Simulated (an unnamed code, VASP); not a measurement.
**InH: VASP beside the unnamed code**

Aim: how closely do two programs agree when they are given the same cell, functional and k mesh? The cell is generated by rule, not measured, and may not be a known phase. The cell is taken from a series of runs on this material, whose earlier steps may have relaxed, scaled, displaced or heated it; both programs get it as it stands.

Program: the unnamed code. Level of theory: plane waves, with VASP 6.6.1 beside it; PBEsol. Results are calculated unless marked as measured.

The structure was built from a prototype and need not be the compound's stable phase.

## 1. Starting point

Symmetry: P6_3/mcm, No. 193, hexagonal system. Conventional cell: a = 5.761 Å, b = 5.761 Å, c = 6.241 Å, α = 90.00°, β = 90.00°, γ = 120.00°. In has 6 H at 2.51 Å nearest. Nearest to In lie 6 H at 2.41 Å. Nearest to H lie 2 In at 2.41 Å. Farther neighbours are not listed.

As a file:

```cif
data_structure
_symmetry_space_group_name_H-M 'P 1'
_symmetry_Int_Tables_number 1
_cell_length_a 5.7606
_cell_length_b 5.7606
_cell_length_c 6.2414
_cell_angle_alpha 90.000
_cell_angle_beta 90.000
_cell_angle_gamma 60.000
_cell_volume 179.37
loop_
_atom_site_label
_atom_site_type_symbol
_atom_site_fract_x
_atom_site_fract_y
_atom_site_fract_z
_atom_site_occupancy
In1 In 0.00000 0.00000 0.00000 1
In2 In 0.66667 0.66667 0.00000 1
In3 In 0.33333 0.33333 0.00000 1
In4 In 0.00000 0.00000 0.50000 1
In5 In 0.66667 0.66667 0.50000 1
In6 In 0.33333 0.33333 0.50000 1
H7 H 0.33333 0.01389 0.75000 1
H8 H 0.01389 0.65278 0.75000 1
H9 H 0.65278 0.33333 0.75000 1
H10 H 0.33333 0.65278 0.25000 1
H11 H 0.01389 0.33333 0.25000 1
H12 H 0.65278 0.01389 0.25000 1
```

## 2. VASP: single point, PBEsol, pair 1

A single point takes one fixed geometry, so differences don't come from the geometry; what else differs is listed under the comparison.

Lines of VASP's logs that name or quote its potential files are left out.

INCAR

```
SYSTEM = InH
PREC = Accurate
ENCUT = 500
EDIFF = 1E-06
NELM = 120
ISMEAR = 1
SIGMA = 0.15
LREAL = .FALSE.
ALGO = Normal
GGA = PS
NBANDS = 54
LORBIT = 11
LWAVE = .FALSE.
LCHARG = .FALSE.
ISIF = 2
LASPH = .TRUE.
GGA_COMPAT = .FALSE.
KPAR = 2
```

POSCAR

```
InH
1.0
   -4.9888348238     -2.8802999441      0.0000000000
   -4.9888303340      2.8803077207      0.0000000000
    0.0000000000      0.0000000000     -6.2413504719
In H
6 6
Direct
    0.0000000001      0.0000000005      0.0000000000
    0.6666666667      0.6666666671      0.0000000000
    0.3333333334      0.3333333338      0.0000000000
    0.0000000001      0.0000000005      0.5000000000
    0.6666666667      0.6666666671      0.5000000000
    0.3333333334      0.3333333338      0.5000000000
    0.3333333334      0.0138873956      0.7500000000
    0.0138873952      0.6527792720      0.7500000000
    0.6527792716      0.3333333338      0.7500000000
    0.3333333334      0.6527792720      0.2500000000
    0.0138873952      0.3333333338      0.2500000000
    0.6527792716      0.0138873956      0.2500000000
```

KPOINTS

```
Automatic mesh
0
Gamma
6 6 6
0 0 0
```

PAW data sets: In_d and H (PBE family, release 64).

The run is started by

```console
$ mpirun -np 2 vasp_std
```

Numbers of over 12 decimals in the logs are rounded to 6 here.

Log:

```text
[banner, memory and clock lines left out]
running    2 mpi-ranks, on    1 nodes
 distrk:  each k-point on    1 cores,    2 groups
 distr:  one band on    1 cores,    1 groups

 POSCAR found type information on POSCAR InH
 POSCAR found :  2 types and      12 ions
|                                                                             |
|               ----> ADVICE to this user running VASP <----                  |
|                                                                             |
|     You enforced a specific xc type in the INCAR file but a different       |
|     [... a line on the potential file left out ...]
|     I HOPE YOU KNOW WHAT YOU ARE DOING!                                     |
|                                                                             |

 LDA part: xc-table for (Slater+PW92), standard interpolation
 POSCAR, INCAR and KPOINTS ok, starting setup
 FFT: planning ... GRIDC
 FFT: planning ... GRID_SOFT
 FFT: planning ... GRID
 WAVECAR not read
 entering main loop
       N       E                     dE             d eps       ncg     rms          rms(c)
DAV:   1     0.876548931254E+03    0.87655E+03   -0.37608E+04  3030   0.204E+03
DAV:   2     0.858961949028E+02   -0.79065E+03   -0.77292E+03  3024   0.525E+02
DAV:   3    -0.261467899211E+02   -0.11204E+03   -0.10935E+03  3298   0.210E+02
DAV:   4    -0.329721418407E+02   -0.68254E+01   -0.67719E+01  3596   0.550E+01
DAV:   5    -0.332293657783E+02   -0.25722E+00   -0.25716E+00  4608   0.905E+00    0.755E+00
DAV:   6    -0.321954473942E+02    0.10339E+01   -0.12354E+00  3918   0.102E+01    0.386E+00
DAV:   7    -0.320772751400E+02    0.11817E+00   -0.96813E-01  3800   0.460E+00    0.111E+00
DAV:   8    -0.320737887433E+02    0.34864E-02   -0.96704E-02  3636   0.242E+00    0.442E-01
DAV:   9    -0.320735343968E+02    0.25435E-03   -0.71685E-03  4426   0.670E-01    0.348E-01
DAV:  10    -0.320736228108E+02   -0.88414E-04   -0.75535E-04  4556   0.281E-01    0.116E-01
DAV:  11    -0.320736141351E+02    0.86757E-05   -0.10731E-04  3572   0.118E-01    0.883E-02
DAV:  12    -0.320736133320E+02    0.80313E-06   -0.12043E-05  3998   0.235E-02    0.670E-03
DAV:  13    -0.320736143062E+02   -0.97427E-06   -0.50288E-06  3074   0.261E-02
   1 F= -.32073614E+02 E0= -.32073446E+02  d E =-.505133E-03
```

Parts of OUTCAR (step 2):

```text
ion  position               nearest neighbor table
   1  0.000  0.000  0.000-   4 3.12   4 3.12   3 3.33   2 3.33   2 3.33   3 3.33   3 3.33   2 3.33

  LATTYP: Found a hexagonal cell.
 ALAT       =     5.7606076648
 C/A-ratio  =     1.0834534888

 Subroutine GETGRP returns: Found 24 space group operations
 (whereof  6 operations were pure point group operations)

The static configuration has the point symmetry D_3 .
 The point group associated with its full space group is D_6h.

 Found     28 irreducible k-points:

   k-points           NKPTS =     28   k-points in BZ     NKDIM =     28   number of bands    NBANDS=     54

   dimension x,y,z NGX =    42 NGY =   42 NGZ =   48
   dimension x,y,z NGXF=    84 NGYF=   84 NGZF=   96

   ENCUT  =  500.0 eV  36.75 Ry    6.06 a.u.  10.50 10.50 11.38*2*pi/ulx,y,z

   NELECT =      84.0000    total number of electrons

 k-points in reciprocal lattice and weights: Automatic mesh
   0.00000000  0.00000000  0.00000000       0.005
   0.16666667  0.00000000  0.00000000       0.028
   0.33333333  0.00000000  0.00000000       0.028
   0.50000000  0.00000000  0.00000000       0.014
   0.33333333  0.16666667  0.00000000       0.028
   0.50000000  0.16666667  0.00000000       0.056
  -0.33333333  0.33333333  0.00000000       0.009
   0.00000000  0.00000000  0.16666667       0.009
   0.16666667  0.00000000  0.16666667       0.056
[...]
0.50000000  0.16666667  0.50000000       0.056
  -0.33333333  0.33333333  0.50000000       0.009

 average (electrostatic) potential at core
       1 -94.4679       2 -94.4679       3 -94.4845       4 -94.4679       5 -94.4679
       6 -94.4845       7 -29.6781       8 -29.6781       9 -29.6781      10 -29.6781
      11 -29.6781      12 -29.6781

 E-fermi :   6.5917

 k-point     1 :       0.0000    0.0000    0.0000
  band No.  band energies     occupation
    ...
     37       2.4747      2.00000
     38       2.4747      2.00000
     39       2.5130      2.00000
     40       6.3604      2.05150
     41       6.3898      2.06710
     42       6.6655      0.26882
     43       6.7908     -0.06811
     44       7.5245     -0.00000
     45       7.5245     -0.00000
     46       7.5869     -0.00000
    ...

 k-point     2 :       0.1667    0.0000    0.0000
  band No.  band energies     occupation
    ...
     40       5.0487      2.00000
     41       5.8543      2.00000
     42       6.1402      2.00018
     43       6.3070      2.02194
     44       6.5165      1.74143
     45       7.9820     -0.00000
     46       8.0388     -0.00000
     47       8.6481     -0.00000
     48       8.6499     -0.00000
     49       8.9424     -0.00000
    ...

 k-point     3 :       0.3333    0.0000    0.0000
  band No.  band energies     occupation
    ...
     39       4.8872      2.00000
     40       5.0611      2.00000
     41       5.4281      2.00000
     42       5.6517      2.00000
     43       5.8696      2.00000
     44       6.7123      0.01789
     45       8.5441     -0.00000
     46       9.1754     -0.00000
     47       9.5410     -0.00000
     48       9.5981      0.00000
    ...

  Total       -0.5918635     -0.5918635      0.3160601      0.0000000     -0.0000000      0.0000000
  in kB       -5.2867202     -5.2867202      2.8231532      0.0000000     -0.0000000      0.0000000
  external PRESSURE =      -2.5834291 kB  Pullay stress =       0.0000000 kB

  energy-cutoff  :      500.00
  volume of cell :      179.37
      direct lattice vectors                 reciprocal lattice vectors
    -4.988834824 -2.880299944  0.000000000    -0.100223984 -0.173592719  0.000000000
    -4.988830334  2.880307721  0.000000000    -0.100223713  0.173592876  0.000000000
     0.000000000  0.000000000 -6.241350472     0.000000000  0.000000000 -0.160221735

 POSITION                                       TOTAL-FORCE (eV/Angst)
 -----------------------------------------------------------------------------------
     -0.00000      0.00000      0.00000        -0.000000      0.000000      0.000000
     -6.65178      0.00001      0.00000        -0.000000      0.000000     -0.000000
     -3.32589      0.00000      0.00000        -0.000000      0.000000      0.000000
     -0.00000      0.00000     -3.12068        -0.000000      0.000000     -0.000000
     -6.65178      0.00001     -3.12068        -0.000000      0.000000     -0.000000
     -3.32589      0.00000     -3.12068        -0.000000      0.000000     -0.000000
     -1.73223     -0.92010     -4.68101        -0.107191      0.061887      0.000000
     -3.32589      1.84021     -4.68101        -0.000000     -0.123773      0.000000
     -4.91955     -0.92010     -4.68101         0.107191      0.061886      0.000000
     -4.91955      0.92011     -1.56034         0.107191     -0.061887      0.000000
     -1.73223      0.92010     -1.56034        -0.107191     -0.061886      0.000000
     -3.32589     -1.84020     -1.56034         0.000000      0.123773      0.000000
 -----------------------------------------------------------------------------------
    total drift:                                0.000001     -0.000002      0.000000

  FREE ENERGIE OF THE ION-ELECTRON SYSTEM (eV)
  ---------------------------------------------------
  free  energy   TOTEN  =       -32.0736143062 eV

  energy  without entropy=      -32.0731091730  energy(sigma->0) =      -32.07344593

 total charge
# of ion       s       p       d       tot
------------------------------------------
    1        1.016   0.451   9.868  11.335
    2        1.016   0.451   9.868  11.335
    3        0.986   0.478   9.877  11.341
    4        1.016   0.451   9.868  11.335
    5        1.016   0.451   9.868  11.335
    6        0.986   0.478   9.877  11.341
    7        0.427   0.010   0.000   0.437
    8        0.427   0.010   0.000   0.437
    9        0.427   0.010   0.000   0.437
   10        0.427   0.010   0.000   0.437
   11        0.427   0.010   0.000   0.437
   12        0.427   0.010   0.000   0.437
--------------------------------------------------
tot          8.600   2.816  59.225  70.641

[... 3 further parts left out ...]
```

The run ends at a pressure of -0.26 GPa, with forces up to 0.12 eV/Å.

## 3. The unnamed code: single point, PBEsol, pair 1

The unnamed code runs on its default PAW (the set named soft_2) files.

The same cell, functional, mesh and smearing now go to the unnamed code, which takes its cutoff from its data sets.

input.yaml

```yaml
crystal:
  lattice:
    - [-4.9888348238, -2.8802999441, 0.0]
    - [-4.988830334, 2.8803077207, 0.0]
    - [0.0, 0.0, -6.2413504719]
  atoms:
    - { symbol: In, position: [-3.0e-10, 2.0e-10, 0.0] }
    - { symbol: In, position: [0.666666667, 0.6666666665, 0.0] }
    - { symbol: In, position: [0.3333333333, 0.3333333333, 0.0] }
    - { symbol: In, position: [-3.0e-10, 2.0e-10, 0.5] }
    - { symbol: In, position: [0.666666667, 0.6666666665, 0.5] }
    - { symbol: In, position: [0.3333333333, 0.3333333333, 0.5] }
    - { symbol: H, position: [0.3333333333, 1.0138874238, 0.75] }
    - { symbol: H, position: [0.0138875345, 0.6527794394, 0.75] }
    - { symbol: H, position: [0.6527791322, 0.3333336406, 0.75] }
    - { symbol: H, position: [0.3333333333, 0.6527792429, 0.25] }
    - { symbol: H, position: [0.0138875345, 0.3333330261, 0.25] }
    - { symbol: H, position: [0.6527791322, 1.0138872273, 0.25] }
kpoints:
  mp_grid: { grid: [6, 6, 6] }
hamiltonian:
  xc: pbesol
scf:
  occupations: { method: methfessel_paxton, width: 0.15 }
output:
  forces: true
  stress: true
  eigenvalues: true
```

The run is started by

```console
$ dft run input.yaml --threads 4 --pin off --max-ram 7168MiB --backend cpu --events-out ev --progress --plain --runs-dir out
```

Log:

```text
Warning: the atoms were moved onto the symmetric positions of the space group found under crystal.symmetry.tolerance 1.0e-5 (fractional; no operation is sought that the atoms, as they stand in a round, miss by more than twice it, and no atom is moved by as much as it), and the run uses the moved positions. Before a round's move an operation carried an atom to 3.07e-6 Å from where it should land, the largest such dist [...]
Engine: dft, aarch64-unknown-linux-gnu
Pseudopotentials: kind: paw
Pseudopotential: In, paw, valence charge 13, recommended cutoff 420 eV (normal), In.paw
Pseudopotential: H, paw, valence charge 1, recommended cutoff 420 eV (normal), H.paw
Functional definition: PBEsol
  exchange = pbesol_x
  correlation = pbesol_c
Crystal: 12 atoms, lattice volume = 179.368 Å³
Basis set: ecut = 420 eV, 3513 PW (Γ), exchange–correlation on 80×80×90 points (8 copies of the dense FFT grid, shifted against one another)
Bands: 54, of which v1, the nominal top of the filled ones, is band 42 counted from 1 (41 counted from 0)
Symmetry: 24 space group operations
Space group: P63/mcm (ITA 193), of the structure as read, at distance tolerance 5.6e-5 Å
k-points: 28 of 216
Non-local potential: In, projectors of the file, l = 0: 2, l = 1: 2, l = 2: 2, l = 3: 2
Non-local potential: H, projectors of the file, l = 0: 2, l = 1: 1
PAW form: soft (Blöchl's): semilocal exchange-correlation on the pseudo side does not see the compensation charge
PAW frozen core: In, regenerated for the run's functional, and the local potential with it (the file was generated under x = pbe(κ = 0.804, μ = 0.219515), c = pbe(β = 0.066725))
PAW one-centre angular grid: In, 590 points (default); XC on 64 Gauss nodes
PAW one-centre angular grid: H, 110 points (default); XC on 64 Gauss nodes
Initial density: superposition of atomic densities (neutral atoms: chi_scale 0, normalization atom), corrected by the library's trained network
Initial wavefunctions: pseudopotential atomic-orbital guess
Functional: x = pbesol(κ = 0.804, μ = 0.123457), c = pbesol(β = 0.046)
SCF iter   1: F=—  HF=-33240.776029 eV  |F-HF|=—  |Δ(HF+E_count)|=         —  Δρ=9.08e-3  dr2=1.36e-1  ethr=1.77e-3  ⟨swp⟩=6.4  Hψ=6057  notcnv=0
preconditioner: auto → Kerker (q_TF=auto, 2.404 Å⁻¹)  [metal: Δε(μ)=0.071 eV  Ē_g=14.636 eV  σ=0.150 eV  W_gap=0.37  n_scr=52 (ndim 8)  ℏωp=25.4 eV  f_vac=0.000  D(μ)=2.52/eV (n_scr^D=8)]
SCF iter   2: F=—  HF=-33240.738048 eV  |F-HF|=—  |Δ(HF+E_count)|=   3.80e-2  S|Δr|=    0.00e0  Δρ=4.44e-3  dr2=3.66e-2  ethr=1.62e-4  ⟨swp⟩=1.0  Hψ=1764  notcnv=0
SCF iter   3: F=—  HF=-33240.726377 eV  |F-HF|=—  |Δ(HF+E_count)|=   1.17e-2  S|Δr|=    0.00e0  Δρ=6.64e-4  dr2=6.74e-4  ethr=4.36e-5  ⟨swp⟩=2.0  Hψ=1690  notcnv=0
SCF iter   4: F=—  HF=-33240.726584 eV  |F-HF|=—  |Δ(HF+E_count)|=   2.06e-4  S|Δr|=    0.00e0  Δρ=3.44e-4  dr2=1.60e-4  ethr=8.03e-7  ⟨swp⟩=2.0  Hψ=2578  notcnv=0
SCF iter   5: F=—  HF=-33240.726521 eV  |F-HF|=—  |Δ(HF+E_count)|=   6.26e-5  S|Δr|=    0.00e0  Δρ=1.14e-4  dr2=2.50e-5  ethr=1.91e-7  ⟨swp⟩=2.2  Hψ=2323  notcnv=0
SCF iter   6: F=—  HF=-33240.726545 eV  |F-HF|=—  |Δ(HF+E_count)|=   2.41e-5  S|Δr|=    0.00e0  Δρ=2.46e-5  dr2=8.67e-7  ethr=2.98e-8  ⟨swp⟩=2.0  Hψ=2570  notcnv=0
SCF iter   7: F=-33240.726546 eV  HF=-33240.726546 eV  |F-HF|=4.26e-9  |Δ(HF+E_count)|=   2.27e-7  S|Δr|=    0.00e0  Δρ=3.87e-6  dr2=3.20e-8  ethr=1.19e-10  ⟨swp⟩=9.1  Hψ=6013  notcnv=0
SCF 1 converged in 7 iterations: F = -33240.726546 eV  dr2 = 3.20e-8
  greatest PAW one-centre occupation: 0.983 electrons in one spin orbital (limit 2), on the In atom at site 5 (counted from 0), in its partial waves of l = 2
SCF converged after 7 iterations
Stability not checked: this state was not tested for a lower state beside it, because cold or Methfessel-Paxton smearing, or corrected tetrahedra, fill the levels in a way that the test cannot read (fill_not_monotonic; see scf.lower_state_search)
Free energy (F): -33240.726546 eV
Harris-Foulkes:  -33240.726546 eV  (|F-HF|=4.26e-9)
Internal energy: -33240.726027 eV  (E = F + TS)
E sigma→0 (E₀):  -33240.726416 eV
Entropy (-TS):   -0.000518 eV (-0.043 meV/atom)
Fermi energy:    9.067258 eV
--- Per-component energies (eV) ---
  E_band       = -210.503815
  E_kinetic    = 1522.704329
  E_local      = -6775.829096  (includes V_loc(G=0)·N_el)
  E_nonlocal   = 2213.236573
  E_hartree    = 2645.724397
  E_xc         = -1335.423499
  E_vxc        = -669.033240  (∫ρ·V_xc dr)
  E_paw        = -24490.104584  (= ΣΔE_a)
  E_vpaw       = -1793.030091  (= ΣTr[D̂ρ^β])
  E_aug_tail   = -0.005495  (compensation charges beyond the density's cutoff)
  E_ewald      = -7022.444067
  E_core_change = 1.415415  (= ΣΔE_core)
  E_smearing   = -0.000518  (= −TS)
  E_closure    = -0.000000  (closes the sum)
  Σ components = -33240.726546   (vs F -33240.726546, Δ=0.00e0)
--- Forces (eV/Å), atoms counted from 1 ---
  atom   1  In    -0.00000000     0.00000000     0.00000000
  atom   2  In     0.00000000    -0.00000000    -0.00000000
  atom   3  In     0.00000000     0.00000000     0.00000000
  atom   4  In     0.00000000     0.00000000    -0.00000000
  atom   5  In    -0.00000000    -0.00000000     0.00000000
  atom   6  In    -0.00000000    -0.00000000    -0.00000000
  atom   7  H     -0.10790715     0.06230034     0.00000000
  atom   8  H     -0.00000010    -0.12460051     0.00000000
  atom   9  H      0.10790725     0.06230017     0.00000000
  atom  10  H      0.10790715    -0.06230034     0.00000000
  atom  11  H     -0.10790725    -0.06230017     0.00000000
  atom  12  H      0.00000010     0.12460051     0.00000000
  max |Σ_I F_I| component: 3.48e-17 eV/Å
--- Stress (GPa, compression-positive) ---
       -0.466389      -0.000000       0.000000
       -0.000000      -0.466389       0.000000
        0.000000       0.000000       0.321431
  P = ⅓ Tr σ = -0.2038 GPa (-2.038 kbar)
--- Band table (eV; the first three rows and the last of 28) ---
  k-point 0: bands = [... 38 lower, 4.9895, 8.8376, 8.8671, 9.1412, 9.2666, 10.0007, 10.0007, 10.0631, ... 8 higher]
  k-point 1: bands = [... 38 lower, 5.0914, 7.6744, 7.7419, 9.1337, 9.1337, 9.3298, 9.3298, 10.5772, ... 8 higher]
  k-point 2: bands = [... 38 lower, 6.0475, 6.6701, 6.7101, 8.4857, 8.4857, 8.6179, 8.6179, 9.7682, ... 8 higher]
  k-point 27: bands = [... 38 lower, 7.8813, 7.8813, 8.2076, 8.2076, 10.3879, 10.3879, 10.5710, 10.5710, ... 8 higher]
```

Wall time 4.6 s (4 threads of Arm Neoverse V1, shared host).

The run ends at a pressure of -0.20 GPa, with forces up to 0.12 eV/Å.

## 4. Side by side

Known differences besides the potentials themselves: the cutoff is 420 eV in the unnamed code and 500 eV in VASP; the unnamed code makes its cores anew for this functional, VASP keeps those of its PBE data sets. Total energies have different zeros and are not compared.

The two programs side by side:

```tsv
quantity	unnamed code	VASP	difference
pressure (GPa)	-0.20	-0.26	+0.05
```

Forces on 7 of the 12 atoms, those with the largest forces and the largest differences (eV/Å; atoms numbered as in POSCAR):

```tsv
atom	unnamed code x, y, z	VASP x, y, z
In5	0.000, 0.000, 0.000	0.000, 0.000, 0.000
H7	-0.108, 0.062, 0.000	-0.107, 0.062, 0.000
H8	0.000, -0.125, 0.000	0.000, -0.124, 0.000
H9	0.108, 0.062, 0.000	0.107, 0.062, 0.000
H10	0.108, -0.062, 0.000	0.107, -0.062, 0.000
H11	-0.108, -0.062, 0.000	-0.107, -0.062, 0.000
H12	0.000, 0.125, 0.000	0.000, 0.124, 0.000
```

The forces differ by 0.3 meV/Å r.m.s., which is 0.7 % of the r.m.s. force of 0.051 eV/Å (both taken over all components).

(Continued in part 2 of 2.)

[Lines on the potential files, build, host, timing and source positions are cut from VASP's logs without a mark.]

[Logs are printed without paths, hosts, clocks, repeated set-up lines and the standing remarks that a program may print on its own settings, such as how far it seeks lower states.]

[Hosts, paths, dates, database ids (printed as entryN), source tags and the programs' standing remarks are cut or masked in the printed files.]

[VASP runs that did not converge can be left out without a line of their own.]
